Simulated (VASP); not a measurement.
Method: rev-vdW-DF2, VASP's PBE PAW potentials (set 64) (plane waves; VASP).

A VASP calculation is set up with these files.

### POSCAR
```
Gd
1
    1.7952253170    -3.1094212514    -0.0000000000
    1.7952253170     3.1094212514    -0.0000000000
    0.0000000000    -0.0000000000     5.6525790029
Gd
2
Direct
  0.3333330000   0.6666670000   0.2500000000
  0.6666670000   0.3333330000   0.7500000000
```

INCAR:
```
! general
SYSTEM  =Gd
PREC    =Accurate
ENCUT   =520
LREAL   =.False.
LASPH   =.True.
ICHARG  =11

! electronic loop
EDIFF   =1E-7
NELM    =100
ALGO    =Normal
LMAXMIX =6

! smearing
ISMEAR  =0
SIGMA   =0.05

! functional
GGA     =MK
LUSE_VDW=.True.
AGGAC   =0.0
PARAM1  =0.1234568
PARAM2  =0.7114
ZAB_VDW =-1.8867

! output
LWAVE   =.False.
LCHARG  =.False.
LORBIT  =11
```

### KPOINTS
```
k-points along high-symmetry lines
10
Line-mode
Reciprocal
  0.000000   0.000000   0.000000 ! GAMMA
  0.000000   0.500000   0.000000 ! M

  0.000000   0.500000   0.000000 ! M
 -0.333333   0.666667   0.000000 ! K

 -0.333333   0.666667   0.000000 ! K
  0.000000   0.000000   0.000000 ! GAMMA

  0.000000   0.000000   0.000000 ! GAMMA
  0.000000   0.000000   0.500000 ! A

  0.000000   0.000000   0.500000 ! A
  0.000000   0.500000   0.500000 ! L

  0.000000   0.500000   0.500000 ! L
 -0.333333   0.666667   0.500000 ! H

 -0.333333   0.666667   0.500000 ! H
  0.000000   0.000000   0.500000 ! A

  0.000000   0.500000   0.500000 ! L
  0.000000   0.500000   0.000000 ! M

 -0.333333   0.666667   0.500000 ! H
 -0.333333   0.666667   0.000000 ! K
```

POTCAR, in this order: Gd_3 (PBE.64 set). Program: vasp_std. Read from the step before: CHGCAR.

What VASP printed:

### OSZICAR
```
       N       E                     dE             d eps       ncg     rms          rms(c)
DAV:   1     0.448385886422E+02    0.44839E+02   -0.89409E+03  2340   0.123E+03
DAV:   2    -0.305114475399E+01   -0.47890E+02   -0.46570E+02  2570   0.238E+02
DAV:   3    -0.498531666998E+01   -0.19342E+01   -0.17620E+01  3071   0.280E+01
DAV:   4    -0.503429309868E+01   -0.48976E-01   -0.48470E-01  2942   0.416E+00
DAV:   5    -0.503591754009E+01   -0.16244E-02   -0.16233E-02  3407   0.544E-01
DAV:   6    -0.503593447178E+01   -0.16932E-04   -0.16931E-04  3153   0.509E-02
DAV:   7    -0.503593483438E+01   -0.36260E-06   -0.36299E-06  3353   0.623E-03
DAV:   8    -0.503593484065E+01   -0.62689E-08   -0.63228E-08  2304   0.747E-04
   1 F= -.50359348E+01 E0= -.50341160E+01  d E =-.363778E-02
```

### OUTCAR
```
 val. band max:        3.3978974891   @ k =  -0.1481   0.2963   0.0000

 cond. band min:       3.4144249620   @ k =  -0.1111   0.5556   0.5000



 k-point     1 :       0.0000    0.0000    0.0000
  band No.  band energies     occupation
      1     -18.9130      2.00000
      2     -18.1722      2.00000
      3     -18.1722      2.00000
      4     -18.0368      2.00000
      5     -18.0368      2.00000
      6     -17.9887      2.00000
      7      -1.4156      2.00000
      8       1.2091      2.00000
      9       5.0545      0.00000
     10       5.0545      0.00000
     11       5.0777      0.00000
     12       5.3771      0.00000
     13       5.7730      0.00000

 k-point     2 :       0.0000    0.0556    0.0000
  band No.  band energies     occupation
      1     -18.9045      2.00000
      2     -18.1905      2.00000
      3     -18.1784      2.00000
      4     -18.0563      2.00000
      5     -18.0391      2.00000
      6     -17.9927      2.00000
      7      -1.3367      2.00000
      8       1.2850      2.00000
      9       4.8285      0.00000
     10       4.9469      0.00000
     11       5.1288      0.00000
     12       5.5582      0.00000
     13       5.7223      0.00000

 k-point     3 :       0.0000    0.1111    0.0000
  band No.  band energies     occupation
      1     -18.8796      2.00000
      2     -18.2432      2.00000
      3     -18.1959      2.00000
      4     -18.1116      2.00000
      5     -18.0458      2.00000
      6     -18.0046      2.00000
      7      -1.1063      2.00000
      8       1.5009      2.00000
      9       4.4516      0.00000
     10       4.5939      0.00000
     11       5.3497      0.00000
     12       5.4455      0.00000
     13       5.8342      0.00000

 k-point     4 :       0.0000    0.1667    0.0000
  band No.  band energies     occupation
      1     -18.8398      2.00000
      2     -18.3239      2.00000
      3     -18.2219      2.00000
      4     -18.1939      2.00000
...
```

The 4f electrons are frozen in the core of the lanthanide potential, so the 4f levels and their magnetism are missing. The run is also not spin-polarised, whereas real Gd is ferromagnetic at low temperature. Gd is a metal: bands cross the Fermi level, and the "val. band max" and "cond. band min" lines only give the sampled levels on either side of this run's own Fermi level, not the edges of a gap. That level comes from filling the k-points of the path alone, so it and the occupations are rough. The Fermi level proper comes from a self-consistent run on a full mesh. The density is held fixed in this step, so its total energy and stress have no physical meaning.

The crystal is elemental Gd in the hcp structure. It was relaxed first.
